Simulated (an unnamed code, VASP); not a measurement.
# CSeO in two plane-wave programs, part 2 of 3

One calculation is typed for both programs; each brings its own data sets. How far apart do they land? The cell is generated by rule, not measured, and may not be a known phase. The cell is taken from a series of runs on this material, whose earlier steps may have relaxed, scaled, displaced or heated it; both programs get it as it stands.

VASP 6.6.1 and the unnamed code.

So far: The structure; the unnamed code: zone-centre phonons, PBEsol.

### 3. VASP: zone-centre phonons, PBEsol

Level of this step: PBEsol; plane waves and PAW (C, Se, O); invented cell (VASP).

The same cell, functional and mesh now go to VASP, with its own data sets.

Lines of VASP's logs that name or quote its potential files are left out.

INCAR

```
SYSTEM = CSeO
PREC = Accurate
ENCUT = 600
EDIFF = 1E-08
NELM = 120
ISMEAR = 0
SIGMA = 0.01
LREAL = .FALSE.
ALGO = Normal
GGA = PS
NBANDS = 14
LORBIT = 11
LWAVE = .FALSE.
LCHARG = .FALSE.
ISIF = 2
IBRION = 8
LEPSILON = .TRUE.
LASPH = .TRUE.
GGA_COMPAT = .FALSE.
EFERMI = MIDGAP
```

POSCAR

```
CSeO
1.0
    3.3348914292      1.9254004644      2.0083679804
   -3.3348914292      1.9254004644      2.0083679804
    0.0000000000     -3.8508009288      2.0083679804
C Se O
1 1 1
Direct
    0.8068918496      0.8068918496      0.8068918496
    0.5231643836      0.5231643836      0.5231643836
    0.0001437669      0.0001437669      0.0001437669
```

KPOINTS

```
Automatic mesh
0
Gamma
6 6 6
0 0 0
```

PAW data sets: C, Se and O (PBE family, release 64).

On the command line:

```console
$ export OMP_NUM_THREADS=3
$ mpirun -np 1 vasp_std
```

The program printed:

```text
[banner, memory and clock lines left out]
running    1 mpi-ranks, on    1 nodes
 distrk:  each k-point on    1 cores,    1 groups
 distr:  one band on    1 cores,    1 groups
 Offloading initialized ...    1 GPUs detected
 POSCAR found type information on POSCAR C SeO
 POSCAR found :  3 types and       3 ions
|                                                                             |
|               ----> ADVICE to this user running VASP <----                  |
|                                                                             |
|     You enforced a specific xc type in the INCAR file but a different       |
|     [... a line on the potential file left out ...]
|     I HOPE YOU KNOW WHAT YOU ARE DOING!                                     |
|                                                                             |

 LDA part: xc-table for (Slater+PW92), standard interpolation
 POSCAR, INCAR and KPOINTS ok, starting setup
 FFT: planning ... GRIDC
 FFT: planning ... GRID_SOFT
 FFT: planning ... GRID
 WAVECAR not read
 entering main loop
       N       E                     dE             d eps       ncg     rms          rms(c)
DAV:   1     0.767244747919E+02    0.76724E+02   -0.69952E+03   896   0.105E+03
DAV:   2    -0.137146227146E+02   -0.90439E+02   -0.84372E+02  1230   0.202E+02
DAV:   3    -0.203566263521E+02   -0.66420E+01   -0.65803E+01  1118   0.553E+01
DAV:   4    -0.204276698115E+02   -0.71043E-01   -0.71017E-01  1064   0.664E+00
DAV:   5    -0.204287470828E+02   -0.10773E-02   -0.10773E-02  1112   0.776E-01    0.952E+00
DAV:   6    -0.195825335256E+02    0.84621E+00   -0.23248E+00   926   0.161E+01    0.501E+00
DAV:   7    -0.194536355005E+02    0.12890E+00   -0.26567E-01  1016   0.582E+00    0.312E+00
DAV:   8    -0.194263310398E+02    0.27304E-01   -0.13435E-01  1004   0.253E+00    0.523E-01
DAV:   9    -0.194240940306E+02    0.22370E-02   -0.39841E-03  1118   0.711E-01    0.215E-01
DAV:  10    -0.194243536989E+02   -0.25967E-03   -0.26676E-03  1070   0.333E-01    0.572E-02
DAV:  11    -0.194243836583E+02   -0.29959E-04   -0.14212E-04  1052   0.125E-01    0.230E-02
DAV:  12    -0.194244213088E+02   -0.37650E-04   -0.48188E-05  1040   0.524E-02    0.822E-03
DAV:  13    -0.194244292456E+02   -0.79368E-05   -0.90157E-06  1130   0.215E-02    0.384E-03
DAV:  14    -0.194244293386E+02   -0.93001E-07   -0.27743E-07  1106   0.444E-03    0.174E-03
DAV:  15    -0.194244293924E+02   -0.53838E-07   -0.16209E-07  1106   0.300E-03    0.455E-04
DAV:  16    -0.194244293863E+02    0.60672E-08   -0.15327E-08   820   0.963E-04
 LRF_COMMUTATOR internal error: the vector H(1)-e(1) S(1) |phi(0)> is not orthogonal to |phi(0)>
   (-1.0738786899244096E-004,2.3111720870439001E-014)
 LRF_COMMUTATOR internal error: the vector H(1)-e(1) S(1) |phi(0)> is not orthogonal to |phi(0)>
   (1.0015016939010635E-004,-3.9621084191310274E-015)
 LRF_COMMUTATOR internal error: the vector H(1)-e(1) S(1) |phi(0)> is not orthogonal to |phi(0)>
   (1.3489057550583605E-004,-1.8620088110266053E-013)
 LRF_COMMUTATOR internal error: the vector H(1)-e(1) S(1) |phi(0)> is not orthogonal to |phi(0)>
   (-1.0693424595520883E-004,-5.0534663259549362E-014)
 LRF_COMMUTATOR internal error: the vector H(1)-e(1) S(1) |phi(0)> is not orthogonal to |phi(0)>
   (1.3062985984751974E-004,-8.2208545526540888E-014)
 LRF_COMMUTATOR internal error: the vector H(1)-e(1) S(1) |phi(0)> is not orthogonal to |phi(0)>
   (-1.0603372765845471E-004,-2.0238368272917917E-014)
 LRF_COMMUTATOR internal error: the vector H(1)-e(1) S(1) |phi(0)> is not orthogonal to |phi(0)>
   (-1.0558695528069945E-004,1.4196543246525195E-014)
 LRF_COMMUTATOR internal error: the vector H(1)-e(1) S(1) |phi(0)> is not orthogonal to |phi(0)>
   (-1.1638223738907882E-004,-1.1021045187575851E-013)
 LRF_COMMUTATOR internal error: the vector H(1)-e(1) S(1) |phi(0)> is not orthogonal to |phi(0)>
   (-1.0569093455348936E-004,4.7033557604159171E-014)
 LRF_COMMUTATOR internal error: the vector H(1)-e(1) S(1) |phi(0)> is not orthogonal to |phi(0)>
   (-1.0560005483470358E-004,2.7024823351373684E-014)
 LRF_COMMUTATOR internal error: the vector H(1)-e(1) S(1) |phi(0)> is not orthogonal to |phi(0)>
   (-1.0676373582006607E-004,5.1534731343449991E-014)
 LRF_COMMUTATOR internal error: the vector H(1)-e(1) S(1) |phi(0)> is not orthogonal to |phi(0)>
   (-1.0805003354218720E-004,-5.8649699680168865E-014)
 LRF_COMMUTATOR internal error: the vector H(1)-e(1) S(1) |phi(0)> is not orthogonal to |phi(0)>
   (1.2759087917815770E-004,1.9454923783079892E-015)
 LRF_COMMUTATOR internal error: the vector H(1)-e(1) S(1) |phi(0)> is not orthogonal to |phi(0)>
   (-1.0812950025432776E-004,-3.4715719882116858E-014)
 LRF_COMMUTATOR internal error: the vector H(1)-e(1) S(1) |phi(0)> is not orthogonal to |phi(0)>
   (1.0062072265767941E-004,-3.0461744238152733E-014)
[...]
RMM:   8    -0.548275863503E+00   -0.56144E-03   -0.74976E-05  1528   0.327E-02    0.100E-02
RMM:   9    -0.548592410910E+00   -0.31655E-03   -0.25528E-05  1481   0.130E-02    0.158E-03
RMM:  10    -0.548627541493E+00   -0.35131E-04   -0.79247E-06  1560   0.266E-03    0.107E-03
RMM:  11    -0.548646512188E+00   -0.18971E-04   -0.26295E-06  1527   0.169E-03    0.216E-04
RMM:  12    -0.548642936908E+00    0.35753E-05   -0.63835E-07  1655   0.345E-04    0.668E-05
[...]
RMM:  12    -0.138953512321E+00   -0.26906E-07   -0.20988E-09  1527   0.385E-05    0.342E-06
RMM:  13    -0.138953513237E+00   -0.91570E-09   -0.20172E-09  1679   0.663E-06    0.166E-06
 first order change of Fermi-energy   0.37688E+01
 force on displaced ion       1 direction 3 :   0.000   0.000-123.685
 Born effective charge ion    1 direction 3 :   0.000  -0.000   3.385
 Linear response progress:
  Degree of freedom:   3/  6
       N       E                     dE             d eps       ncg     rms          rms(c)
RMM:   1    -0.872596541499E-01   -0.87260E-01    0.14280E-02  6956   0.125E+00
RMM:   2    -0.854176985457E-01    0.18420E-02   -0.17760E-03  4864   0.250E-01    0.719E-02
RMM:   3    -0.853380832875E-01    0.79615E-04   -0.62000E-05  5345   0.472E-02    0.451E-02
RMM:   4    -0.853105717477E-01    0.27512E-04   -0.43521E-05  5399   0.392E-02    0.736E-03
RMM:   5    -0.853116245828E-01   -0.10528E-05   -0.98801E-07  5492   0.736E-03    0.196E-03
RMM:   6    -0.853122327730E-01   -0.60819E-06   -0.19769E-07  5404   0.301E-03    0.822E-04
RMM:   7    -0.853109450420E-01    0.12877E-05   -0.90892E-08  5219   0.182E-03    0.181E-04
RMM:   8    -0.853105823973E-01    0.36264E-06   -0.58798E-09  5610   0.394E-04    0.812E-05
RMM:   9    -0.853105053306E-01    0.77067E-07   -0.55065E-10  5362   0.178E-04    0.176E-05
RMM:  10    -0.853106690311E-01   -0.16370E-06    0.41746E-10  5767   0.462E-05    0.509E-06
RMM:  11    -0.853106821571E-01   -0.13126E-07    0.26090E-09  5803   0.105E-05    0.287E-06
RMM:  12    -0.853106733793E-01    0.87778E-08    0.64822E-09  5087   0.490E-06    0.973E-07
 first order change of Fermi-energy   0.16302E-04
 force on displaced ion       2 direction 1 :  -1.506   0.001   0.000
 Born effective charge ion    2 direction 1 :   0.116  -0.000  -0.000
 Linear response progress:
  Degree of freedom:   4/  6
       N       E                     dE             d eps       ncg     rms          rms(c)
RMM:   1    -0.879029016007E-01   -0.87903E-01    0.54641E-02  2321   0.151E+00
RMM:   2    -0.871810396205E-01    0.72186E-03   -0.39852E-03  1445   0.421E-01    0.335E-01
RMM:   3    -0.860983844757E-01    0.10827E-02   -0.19119E-03  1409   0.242E-01    0.138E-01
RMM:   4    -0.859885449894E-01    0.10984E-03   -0.16420E-04  1473   0.820E-02    0.897E-02
RMM:   5    -0.859503715339E-01    0.38173E-04   -0.65074E-05  1483   0.473E-02    0.323E-02
RMM:   6    -0.859508189322E-01   -0.44740E-06   -0.93901E-06  1500   0.214E-02    0.919E-03
RMM:   7    -0.859146817395E-01    0.36137E-04   -0.20256E-06  1445   0.870E-03    0.189E-03
RMM:   8    -0.859173034427E-01   -0.26217E-05   -0.47553E-08  1562   0.174E-03    0.616E-04
RMM:   9    -0.859193336444E-01   -0.20302E-05   -0.30687E-08  1371   0.125E-03    0.201E-04
RMM:  10    -0.859191281696E-01    0.20547E-06   -0.21303E-09  1577   0.323E-04    0.544E-05
RMM:  11    -0.859189992774E-01    0.12889E-06    0.37562E-10  1661   0.659E-05    0.182E-05
RMM:  12    -0.859191117694E-01   -0.11249E-06    0.11422E-09  1581   0.266E-05    0.505E-06
RMM:  13    -0.859190961690E-01    0.15600E-07    0.29468E-09  1679   0.763E-06    0.152E-06
RMM:  14    -0.859190901095E-01    0.60594E-08    0.33393E-09  1416   0.326E-06    0.234E-07
 first order change of Fermi-energy  -0.18394E+00
 force on displaced ion       2 direction 3 :   0.000   0.000 -35.644
 Born effective charge ion    2 direction 3 :   0.000   0.000  -0.684
 Linear response progress:
  Degree of freedom:   5/  6
       N       E                     dE             d eps       ncg     rms          rms(c)
RMM:   1    -0.368288468575E+00   -0.36829E+00    0.27058E-01  6296   0.418E+00
RMM:   2    -0.362554849107E+00    0.57336E-02   -0.46964E-03  4849   0.555E-01    0.185E-01
RMM:   3    -0.363526113772E+00   -0.97126E-03   -0.42404E-04  4542   0.140E-01    0.960E-02
RMM:   4    -0.364733036107E+00   -0.12069E-02   -0.29496E-04  4557   0.116E-01    0.170E-02
RMM:   5    -0.364681335430E+00    0.51701E-04   -0.86957E-06  5189   0.220E-02    0.184E-03
RMM:   6    -0.364685218502E+00   -0.38831E-05   -0.18592E-07  5626   0.311E-03    0.863E-04
RMM:   7    -0.364678964224E+00    0.62543E-05   -0.28458E-08  5117   0.120E-03    0.178E-04
RMM:   8    -0.364682866578E+00   -0.39024E-05   -0.53552E-09  5031   0.403E-04    0.857E-05
RMM:   9    -0.364681931854E+00    0.93472E-06   -0.66368E-09  5167   0.185E-04    0.189E-05
RMM:  10    -0.364681788985E+00    0.14287E-06   -0.13317E-08  5791   0.441E-05    0.768E-06
RMM:  11    -0.364681879142E+00   -0.90158E-07   -0.97897E-09  5589   0.137E-05    0.220E-06
RMM:  12    -0.364681879932E+00   -0.79007E-09    0.90140E-10  5338   0.329E-06    0.115E-06
 first order change of Fermi-energy  -0.12745E-06
 force on displaced ion       3 direction 1 :  -1.800   0.000  -0.000
 Born effective charge ion    3 direction 1 :  -0.138   0.000   0.000
 Linear response progress:
  Degree of freedom:   6/  6
       N       E                     dE             d eps       ncg     rms          rms(c)
RMM:   1    -0.369663864841E+00   -0.36966E+00    0.69306E-01  1761   0.450E+00
RMM:   2    -0.364661490601E+00    0.50024E-02   -0.12109E-02  1456   0.790E-01    0.411E-01
RMM:   3    -0.364251123543E+00    0.41037E-03   -0.35114E-03  1417   0.407E-01    0.219E-01
RMM:   4    -0.365638885429E+00   -0.13878E-02   -0.10559E-03  1436   0.217E-01    0.861E-02
RMM:   5    -0.366049313204E+00   -0.41043E-03   -0.15532E-04  1471   0.897E-02    0.332E-02
RMM:   6    -0.366111537930E+00   -0.62225E-04   -0.59822E-06  1432   0.170E-02    0.910E-03
RMM:   7    -0.366128500614E+00   -0.16963E-04   -0.10148E-06  1461   0.702E-03    0.238E-03
RMM:   8    -0.366134679275E+00   -0.61787E-05   -0.16008E-07  1470   0.257E-03    0.352E-04
RMM:   9    -0.366134428203E+00    0.25107E-06   -0.12122E-08  1571   0.571E-04    0.157E-04
RMM:  10    -0.366136314253E+00   -0.18861E-05    0.33287E-09  1485   0.340E-04    0.348E-05
RMM:  11    -0.366136230273E+00    0.83981E-07   -0.92504E-10  1597   0.593E-05    0.211E-05
RMM:  12    -0.366136256048E+00   -0.25775E-07    0.95703E-10  1514   0.378E-05    0.405E-06
RMM:  13    -0.366136275784E+00   -0.19736E-07   -0.71759E-10  1652   0.733E-06    0.184E-06
RMM:  14    -0.366136271337E+00    0.44468E-08   -0.12626E-09  1367   0.398E-06    0.256E-07
 first order change of Fermi-energy  -0.35843E+01
 force on displaced ion       3 direction 3 :   0.000   0.000 -99.506
 Born effective charge ion    3 direction 3 :   0.000   0.000  -2.701
 Born effective charges drift removed
 Linear response finished
```

(Continued in part 3 of 3.)

[Lines on the potential files, build, host, timing and source positions are cut from VASP's logs without a mark.]

[Logs are printed without paths, hosts, clocks, repeated set-up lines and the standing remarks that a program may print on its own settings, such as how far it seeks lower states.]

[Hosts, paths, dates, database ids (printed as entryN), source tags and the programs' standing remarks are cut or masked in the printed files.]

[VASP runs that did not converge can be left out without a line of their own.]
